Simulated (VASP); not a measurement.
All values below come from PBE GGA with D3 dispersion (zero damping), VASP's PBE PAW potentials (set 64) (plane waves; VASP).

VASP input:

**INCAR**
```
SYSTEM = ZrSe2
PREC = Accurate; ENCUT = 520; LREAL = .False.
LASPH = .True.
EDIFF = 1E-7; NELM = 100; ALGO = Normal
LMAXMIX = 4
ISMEAR = -5
GGA = PE; IVDW = 11
ISIF = 2
LWAVE = .False.; LCHARG = .True.; LORBIT = 11
NEDOS = 601
LEFG = .True.
```

File KPOINTS:
```
Automatic mesh
0
Gamma
8 8 4
0 0 0
```

### POSCAR
```
ZrSe2
1
    1.8913146427    -3.2758532842     0.0000000000
    1.8913146427     3.2758532842    -0.0000000000
    0.0000000000    -0.0000000000     6.1843672225
Zr Se
1 2
Direct
  0.0000000000   0.0000000000   0.0000000000
  0.3333330000   0.6666670000   0.2560475988
  0.6666670000   0.3333330000   0.7439524012
```

POTCAR, in this order: Zr_sv Se (PBE.64 set). Program: vasp_std.

The run wrote:

### OSZICAR
```
       N       E                     dE             d eps       ncg     rms          rms(c)
DAV:   1     0.173758735809E+03    0.17376E+03   -0.11822E+04  1120   0.137E+03
DAV:   2    -0.112365792486E+02   -0.18500E+03   -0.18336E+03  1456   0.304E+02
DAV:   3    -0.209716440321E+02   -0.97351E+01   -0.97201E+01  2008   0.657E+01
DAV:   4    -0.211851046092E+02   -0.21346E+00   -0.21344E+00  1432   0.833E+00
DAV:   5    -0.211892140748E+02   -0.41095E-02   -0.41093E-02  1808   0.952E-01    0.134E+01
DAV:   6    -0.196280760849E+02    0.15611E+01   -0.77154E+00  1368   0.145E+01    0.550E+00
DAV:   7    -0.195696858290E+02    0.58390E-01   -0.49056E-01  1456   0.419E+00    0.259E+00
DAV:   8    -0.195682367313E+02    0.14491E-02   -0.94673E-02  1584   0.195E+00    0.525E-01
DAV:   9    -0.195696418566E+02   -0.14051E-02   -0.93049E-03  1392   0.759E-01    0.218E-01
DAV:  10    -0.195699213210E+02   -0.27946E-03   -0.92018E-04  1800   0.255E-01    0.774E-02
DAV:  11    -0.195699059025E+02    0.15418E-04   -0.39882E-05  1352   0.454E-02    0.238E-02
DAV:  12    -0.195699186604E+02   -0.12758E-04   -0.31209E-05  1480   0.376E-02    0.766E-03
DAV:  13    -0.195699197211E+02   -0.10607E-05   -0.11908E-06  1496   0.706E-03    0.280E-03
DAV:  14    -0.195699199298E+02   -0.20872E-06   -0.73486E-07  1456   0.542E-03    0.599E-04
DAV:  15    -0.195699199431E+02   -0.13240E-07   -0.40997E-08  1056   0.130E-03
   1 F= -.20319106E+02 E0= -.20319106E+02  d E =0.000000E+00
```

**OUTCAR**
```
------------------------ aborting loop because EDIFF is reached ----------------------------------------
 Edisp (eV)   -0.74919
  FORCE on cell =-STRESS in cart. coord.  units (eV):
  Direction    XX          YY          ZZ          XY          YZ          ZX
  --------------------------------------------------------------------------------------
  Total      -0.07610    -0.07610     0.02702     0.00000     0.00000    -0.00000
  in kB      -1.59102    -1.59102     0.56499     0.00000     0.00000    -0.00000
  external pressure =       -0.87 kB  Pullay stress =        0.00 kB
  volume of cell :       76.63
      direct lattice vectors                 reciprocal lattice vectors
     1.891314643 -3.275853284  0.000000000     0.264366377 -0.152631988  0.000000000
     1.891314643  3.275853284  0.000000000     0.264366377  0.152631988  0.000000000
     0.000000000  0.000000000  6.184367222     0.000000000  0.000000000  0.161698031
  FREE ENERGIE OF THE ION-ELECTRON SYSTEM (eV)
  ---------------------------------------------------
  free  energy   TOTEN  =       -20.3191057939 eV

  energy  without entropy=      -20.3191057939  energy(sigma->0) =      -20.31910579

 total charge

# of ion       s       p       d       tot
------------------------------------------
    1        2.168   6.007   1.456   9.631
    2        1.463   2.397   0.028   3.888
    3        1.463   2.397   0.028   3.888
--------------------------------------------------
tot          5.094  10.800   1.512  17.406

 Electric field gradients after diagonalization (V/A^2)
 (convention: |V_zz| > |V_xx| > |V_yy|)
----------------------------------------------------------------------
 ion       V_xx      V_yy      V_zz     asymmetry (V_yy - V_xx)/ V_zz
----------------------------------------------------------------------
   1      13.712    13.711   -27.423       0.000
   2      -1.526    -1.525     3.051       0.000
   3      -1.526    -1.525     3.051       0.000
```
(Selected blocks of OUTCAR.)

File OUTCAR:
```
 val. band max:        4.3730361359   @ k =   0.0000   0.0000   0.0000

 cond. band min:       4.6365582156   @ k =   0.5000   0.0000   0.5000


 Fermi energy:         4.3878098052

 k-point     1 :       0.0000    0.0000    0.0000
  band No.  band energies     occupation
      1     -45.1403      2.00000
      2     -23.1829      2.00000
      3     -23.0732      2.00000
      4     -23.0732      2.00000
      5      -8.8599      2.00000
      6      -7.6133      2.00000
      7      -0.3839      2.00000
      8       1.7422      2.00000
      9       1.7423      2.00000
     10       4.3424      2.00000
     11       4.3424      2.00000
     12       4.3730      2.00000
     13       5.4243      0.00000
     14       5.4243      0.00000
     15       5.8173      0.00000
     16       8.5391      0.00000

 k-point     2 :       0.1250    0.0000    0.0000
  band No.  band energies     occupation
      1     -45.1385      2.00000
      2     -23.1765      2.00000
      3     -23.1009      2.00000
      4     -23.0792      2.00000
      5      -8.7210      2.00000
      6      -7.6236      2.00000
      7      -0.1687      2.00000
      8       1.5282      2.00000
      9       1.8173      2.00000
     10       3.2120      2.00000
     11       3.8501      2.00000
     12       4.2923      2.00000
     13       5.4479      0.00000
     14       5.9227      0.00000
     15       6.0892      0.00000
     16       8.1998      0.00000

 k-point     3 :       0.2500    0.0000    0.0000
  band No.  band energies     occupation
      1     -45.1341      2.00000
      2     -23.1691      2.00000
      3     -23.1586      2.00000
      4     -23.0935      2.00000
      5      -8.3635      2.00000
      6      -7.6470      2.00000
      7       0.3930      2.00000
      8       1.2020      2.00000
      9       1.6441      2.00000
     10       1.9490      2.00000
     11       3.2807      2.00000
     12       3.6502      2.00000
     13       5.1711      0.00000
...
```

The compound is ZrSe2 in the 1T layered structure. It was relaxed first.
